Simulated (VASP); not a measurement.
# Sc2AlBC2O2 (P3m1) in VASP: single point with PBE

Aim: the single point of Sc2AlBC2O2 with PBE.

Program: VASP 6.6.1. These are calculated values, not measurements. Logs are shortened: lines on timing, memory, paths and dates and some standing lists are left out, and cuts for length are marked.

### 1 The cell of the first run

The structure is trigonal, space group P3m1 (No. 156). The conventional cell has a = 3.153 Å, b = 3.153 Å, c = 9.737 Å, α = 90.00°, β = 90.00°, γ = 120.00°. Within 2.9 Å of Sc (site symmetry 3m) lie 3 O at 2.14 Å and 3 C at 2.29 Å and 3 Al at 2.89 Å. Within 2.9 Å of Sc (site symmetry 3m) lie 3 O at 2.17 Å and 3 C at 2.27 Å and 3 B at 2.65 Å. Within 2.0 Å of B (site symmetry 3m) lie 1 O at 1.46 Å and 3 C at 1.91 Å. Al (site symmetry 3m) has 1 O at 1.80 Å and 3 C at 2.01 Å within 2.4 Å. C (site symmetry 3m) has 3 Al at 2.01 Å and 3 Sc at 2.29 Å within 2.7 Å. Within 2.5 Å of C (site symmetry 3m) lie 3 B at 1.91 Å and 3 Sc at 2.27 Å. Within 1.9 Å of O (site symmetry 3m) lie 1 B at 1.46 Å. Within 2.4 Å of O (site symmetry 3m) lie 1 Al at 1.80 Å and 3 Sc at 2.17 Å.

### 2 Single point, PBE

INCAR reads:

```
PREC = Accurate
ENCUT = 520
EDIFF = 1E-7
ISMEAR = 0
SIGMA = 0.01
LREAL = F
LASPH = T
NELM = 80
ALGO = Normal
ISIF = 2
LWAVE = F
LCHARG = T
GGA = PE
LELF = T
LVHAR = T
NBANDS = 34
```

KPOINTS reads:

```
Automatic mesh
0
Gamma
  8 8 4
```

POSCAR reads:

```
Sc2AlBC2O2
1.0
    3.1531733496      0.0000000000      0.0000000000
   -1.5765866748      2.7307282233      0.0000000000
    0.0000000000      0.0000000000      9.7371942476
Sc B Al C O
2 1 1 2 2
Direct
    0.6666666667      0.3333333333      0.7884942723
    0.3333333333      0.6666666667      0.3249233904
    0.0000000000      0.0000000000      0.5224303139
    0.0000000000      0.0000000000      0.0188875273
    0.3333333333      0.6666666667      0.9313492411
    0.6666666667      0.3333333333      0.4645574616
    0.0000000000      0.0000000000      0.6720379518
    0.0000000000      0.0000000000      0.2039578616
```

Potentials or basis: VASP PAW PBE potentials, release 64 (Sc_sv, B, Al, C, O).

Command:

```console
$ cat potpaw_PBE.64/Sc_sv/POTCAR potpaw_PBE.64/B/POTCAR potpaw_PBE.64/Al/POTCAR potpaw_PBE.64/C/POTCAR potpaw_PBE.64/O/POTCAR > POTCAR
$ mpirun -np 1 vasp_std > vasp.out
```

OUTCAR:

```text
PREC = Accurate
   ENCUT = 520
   EDIFF = 1E-7
   ISMEAR = 0
   LREAL = F
   LASPH = T
   NELM = 80
   ISIF = 2
   GGA = PE

 ion  position               nearest neighbor table
   1  0.667  0.333  0.788-   7 2.14   7 2.14   7 2.14   5 2.29   5 2.29   5 2.29   4 2.89   4 2.89
                             4 2.89
   2  0.333  0.667  0.325-   8 2.17   8 2.17   8 2.17   6 2.27   6 2.27   6 2.27   3 2.65   3 2.65
                             3 2.65
   3  0.000  0.000  0.522-   7 1.46   6 1.91   6 1.91   6 1.91   2 2.65   2 2.65   2 2.65
   4  0.000  0.000  0.019-   8 1.80   5 2.01   5 2.01   5 2.01   1 2.89   1 2.89   1 2.89
   5  0.333  0.667  0.931-   4 2.01   4 2.01   4 2.01   1 2.29   1 2.29   1 2.29
   6  0.667  0.333  0.465-   3 1.91   3 1.91   3 1.91   2 2.27   2 2.27   2 2.27
   7  0.000  0.000  0.672-   3 1.46   1 2.14   1 2.14   1 2.14
   8  0.000  0.000  0.204-   4 1.80   2 2.17   2 2.17   2 2.17

  LATTYP: Found a hexagonal cell.
 ALAT       =     3.1531733496
 C/A-ratio  =     3.0880618247

  Lattice vectors:

 A1 = (   3.1531733496,   0.0000000000,   0.0000000000)
 A2 = (  -1.5765866748,   2.7307282233,   0.0000000000)
 A3 = (   0.0000000000,   0.0000000000,   9.7371942476)

Analysis of symmetry for initial positions (statically):
=====================================================================
 Subroutine PRICEL returns:
 Original cell was already a primitive cell.

 Routine SETGRP: Setting up the symmetry group for a
 hexagonal supercell.

 Subroutine GETGRP returns: Found  6 space group operations
 (whereof  6 operations were pure point group operations)
 out of a pool of 24 trial point group operations.

The static configuration has the point symmetry C_3v.

Analysis of symmetry for dynamics (positions and initial velocities):
=====================================================================
 Subroutine PRICEL returns:
 Original cell was already a primitive cell.

 Routine SETGRP: Setting up the symmetry group for a
 hexagonal supercell.

 Subroutine GETGRP returns: Found  6 space group operations
 (whereof  6 operations were pure point group operations)
 out of a pool of 24 trial point group operations.

The dynamic configuration has the point symmetry C_3v.

 Subroutine INISYM returns: Found  6 space group operations
 (whereof  6 operations are pure point group operations),
 and found     1 'primitive' translations

----------------------------------------------------------------------------------------

                                     Primitive cell

  volume of cell :      83.8417

  direct lattice vectors                    reciprocal lattice vectors
     3.153173350  0.000000000  0.000000000     0.317140826  0.183101341  0.000000000
    -1.576586675  2.730728223  0.000000000     0.000000000  0.366202682  0.000000000
     0.000000000  0.000000000  9.737194248     0.000000000  0.000000000  0.102698988

  length of vectors
     3.153173350  3.153173350  9.737194248     0.366202682  0.366202682  0.102698988

  position of ions in fractional coordinates (direct lattice)
     0.666666667  0.333333333  0.788494272
     0.333333333  0.666666667  0.324923390
     0.000000000  0.000000000  0.522430314
     0.000000000  0.000000000  0.018887527
     0.333333333  0.666666667  0.931349241
     0.666666667  0.333333333  0.464557462
     0.000000000  0.000000000  0.672037952
     0.000000000  0.000000000  0.203957862

  ion indices of the primitive-cell ions
   primitive index   ion index
                 1           1
                 2           2
                 3           3
                 4           4
                 5           5
                 6           6
                 7           7
                 8           8

----------------------------------------------------------------------------------------

 KPOINTS: Automatic mesh

Automatic generation of k-mesh.
 Grid dimensions read from file:
 generate k-points for:    8    8    4

 Generating k-lattice:

  Cartesian coordinates                     Fractional coordinates (reciprocal lattice)
     0.039642603  0.022887668  0.000000000     0.125000000  0.000000000  0.000000000
     0.000000000  0.045775335  0.000000000     0.000000000  0.125000000  0.000000000
     0.000000000  0.000000000  0.025674747     0.000000000  0.000000000  0.250000000

  Length of vectors
     0.045775335  0.045775335  0.025674747

  Shift w.r.t. Gamma in fractional coordinates (k-lattice)
     0.000000000  0.000000000  0.000000000

 Subroutine IBZKPT returns following result:
 ===========================================

 Found     35 irreducible k-points:

 Following reciprocal coordinates:
            Coordinates               Weight
  0.000000  0.000000  0.000000      1.000000
  0.125000  0.000000  0.000000      6.000000
  0.250000  0.000000  0.000000      6.000000
  0.375000  0.000000  0.000000      6.000000
  0.500000  0.000000  0.000000      3.000000
  0.125000  0.125000  0.000000      6.000000
[... 16 lines left out ...]
 -0.125000  0.500000  0.250000     12.000000
  0.250000  0.250000  0.250000     12.000000
 [... further k-points ...]
   k-points           NKPTS =     35   k-points in BZ     NKDIM =     35   number of bands    NBANDS=     34
   number of dos      NEDOS =    301   number of ions     NIONS =      8
   total plane-waves  NPLWV =  41472
   dimension x,y,z NGX =    24 NGY =   24 NGZ =   72
   dimension x,y,z NGXF=    48 NGYF=   48 NGZF=  144
   ions per type =               2   1   1   2   2
   NGX,Y,Z   is equivalent  to a cutoff of  12.65, 12.65, 12.29 a.u.
   NGXF,Y,Z  is equivalent  to a cutoff of  25.31, 25.31, 24.59 a.u.
 SYSTEM =  unknown system
   PREC   = accura    normal or accurate (medium, high low for compatibility)
   ISTART =      0    job   : 0-new  1-cont  2-samecut
   ICHARG =      2    charge: 1-file 2-atom 10-const
   ISPIN  =      1    spin polarized calculation?
   LNONCOLLINEAR =      F non collinear calculations
   LSORBIT =      F    spin-orbit coupling
   LASPH  =      T    aspherical Exc in radial PAW
   ENCUT  =  520.0 eV  38.22 Ry    6.18 a.u.   5.86  5.86 18.10*2*pi/ulx,y,z
   NELM   =     80;   NELMIN=  2; NELMDL= -5     # of ELM steps
   EDIFF  = 0.1E-06   stopping-criterion for ELM
   LREAL  =      F    real-space projection
   EDIFFG = 0.1E-05   stopping-criterion for IOM
   NSW    =      0    number of steps for IOM
   IBRION =     -1    ionic relax: 0-MD 1-quasi-New 2-CG
   NFREE  =      0    steps in history (QN), initial steepest desc. (CG)
   ISIF   =      2    stress and relaxation
   ISYM   =      2    0-nonsym 1-usesym 2-fastsym
   POTIM  = 0.5000    time-step for ionic-motion
   TEBEG  =    0.0;   TEEND  =   0.0 temperature during run
   PSTRESS=    0.0 pullay stress
   NELECT =      48.0000    total number of electrons
   NUPDOWN=      -1.0000    fix difference up-down
   EMIN   =  10.00;   EMAX   =-10.00  energy-range for DOS
   EFERMI =   0.00;   METHOD = LEGACY
   ISMEAR =     0;   SIGMA  =   0.01  broadening in eV -4-tet -1-fermi 0-gaus
   EFERMI_NEDOS =   21; number of points for ismear=-14 and -15
   IALGO  =     38    algorithm
   IMIX   =      4    mixing-type and parameters
     AMIX     =   0.40;   BMIX     =  1.00
     AMIX_MAG =   1.60;   BMIX_MAG =  1.00
  volume/ion in A,a.u.               =      10.48        70.72
  Fermi-wavevector in a.u.,A,eV,Ry     =   1.359362  2.568822 25.141738  1.847866
  Thomas-Fermi vector in A             =   2.486117
   LORBIT       =      0    0 simple, 1 ext, 2 COOP (PROOUT), +10 PAW based schemes
   GGA     = PE    functional components
   LHFCALC =     F    Hartree Fock is set to
   AEXX    =    0.0000 exact exchange contribution
   IVDW    =     0    specifies the selected vdW correction
   LEPSILON=     F    determine dielectric tensor
   LRPA    =     F    only Hartree local field effects (RPA)
 non-spin polarized calculation
 Gauss-broadening in eV      SIGMA  =   0.01
  energy-cutoff  :      520.00
  volume of cell :       83.84
 maximum number of plane-waves:      2280
 NGX is ok and might be reduce to    24
   NGX = 11   NGY = 11   NGZ = 37

 number of electron      47.9999999 magnetization

 Free energy of the ion-electron system (eV)
  ---------------------------------------------------
  ext. energy  EPLUGINS =         0.00000000
  ---------------------------------------------------
  free energy    TOTEN  =       -63.28850074 eV

  energy without entropy =      -63.28850074  energy(sigma->0) =      -63.28850074

 E-fermi :   6.3240     XC(G=0): -11.3962

 val. band max:        6.1347909657   @ k =   0.0000   0.0000   0.0000
 cond. band min:       7.1561703527   @ k =   0.5000   0.0000   0.0000
 fundamental gap:      1.0213793869
 Fermi energy:         6.3240189788

 k-point     1 :       0.0000    0.0000    0.0000
  band No.  band energies     occupation
      1     -42.8372      2.00000
      2     -42.7203      2.00000
      3     -21.6712      2.00000
      4     -21.5368      2.00000
      5     -21.2433      2.00000
      6     -21.2433      2.00000
[... 26 lines left out ...]
     33      10.4065      0.00000
     34      10.9076      0.00000

 k-point     2 :       0.1250    0.0000    0.0000
  band No.  band energies     occupation
      1     -42.8268      2.00000
      2     -42.7098      2.00000
      3     -21.6485      2.00000
      4     -21.5148      2.00000
      5     -21.3319      2.00000
      6     -21.2603      2.00000
[... 26 lines left out ...]
     33      10.7429      0.00000
     34      11.4454      0.00000
[... 775 lines left out ...]
     33      11.4585      0.00000
     34      12.1764      0.00000

 k-point    24 :       0.2500    0.2500    0.2500
  band No.  band energies     occupation
      1     -42.7660      2.00000
      2     -42.6479      2.00000
      3     -21.7170      2.00000
      4     -21.6474      2.00000
      5     -21.5100      2.00000
      6     -21.4692      2.00000
[... 26 lines left out ...]
     33      11.6266      0.00000
     34      12.3946      0.00000

 [... further k-points ...]

------------------------ aborting loop because EDIFF is reached ----------------------------------------

  FORCE on cell =-STRESS in cart. coord.  units (eV):
  Direction    XX          YY          ZZ          XY          YZ          ZX
  --------------------------------------------------------------------------------------
  -------------------------------------------------------------------------------------
  Total        0.3115817      0.3115817      0.4076064      0.0000000      0.0000000      0.0000000
  in kB        5.9541855      5.9541855      7.7891738      0.0000000      0.0000000      0.0000000
  external PRESSURE =       6.5658482 kB  Pullay stress =       0.0000000 kB

 VOLUME and BASIS-vectors are now :
 -----------------------------------------------------------------------------
  energy-cutoff  :      520.00
  volume of cell :       83.84
      direct lattice vectors                 reciprocal lattice vectors
     3.153173350  0.000000000  0.000000000     0.317140826  0.183101341  0.000000000
    -1.576586675  2.730728223  0.000000000     0.000000000  0.366202682  0.000000000
     0.000000000  0.000000000  9.737194248     0.000000000  0.000000000  0.102698988

 POSITION                                       TOTAL-FORCE (eV/Angst)
 -----------------------------------------------------------------------------------
      1.57659      0.91024      7.67772        -0.000000      0.000000      0.022110
     -0.00000      1.82049      3.16384         0.000000     -0.000000      0.007130
      0.00000      0.00000      5.08701         0.000000     -0.000000     -0.060632
      0.00000      0.00000      0.18391         0.000000     -0.000000     -0.000636
     -0.00000      1.82049      9.06873        -0.000000      0.000000      0.060881
      1.57659      0.91024      4.52349         0.000000     -0.000000      0.052736
      0.00000      0.00000      6.54376        -0.000000     -0.000000     -0.011155
      0.00000      0.00000      1.98598        -0.000000      0.000000     -0.070434
 -----------------------------------------------------------------------------------
    total drift:                               -0.000000      0.000000      0.000670

  FREE ENERGIE OF THE ION-ELECTRON SYSTEM (eV)
  ---------------------------------------------------
  free  energy   TOTEN  =       -63.2885007364 eV

  energy  without entropy=      -63.2885007364  energy(sigma->0) =      -63.28850074
```

It took 2.6 min on 1 thread of AMD EPYC 7R43 (Zen 3), shared host; peak memory 0.22 GiB.

Results:

```
Free energy            : -63.2885 eV
Pressure               : 0.7 GPa
Largest force          : 0.070 eV/Å
Band gap on the k mesh : 1.02 eV (least direct gap 2.17 eV)
```

Forces on the atoms (eV/Å):
```
Sc   0.000  0.000  0.022
Sc   0.000  0.000  0.007
B    0.000  0.000 -0.061
Al   0.000  0.000 -0.001
C    0.000  0.000  0.061
C    0.000  0.000  0.053
O    0.000  0.000 -0.011
O    0.000  0.000 -0.070
```

Levels at points of the mesh, in eV from the valence-band top:
| k point | band 22 | band 23 | band 24 | band 25 | band 26 | band 27 |
| --- | --- | --- | --- | --- | --- | --- |
| (0.00, 0.00, 0.00) | -0.92 | 0.00 | 0.00 | 2.39 | 2.63 | 2.63 |
| (0.50, 0.00, 0.00) | -1.90 | -1.20 | -1.15 | 1.02 | 1.40 | 4.27 |
| (0.00, 0.00, 0.50) | -0.88 | -0.05 | -0.05 | 2.42 | 2.62 | 2.62 |
| (0.50, 0.00, 0.50) | -1.71 | -1.29 | -1.25 | 1.10 | 1.38 | 4.27 |
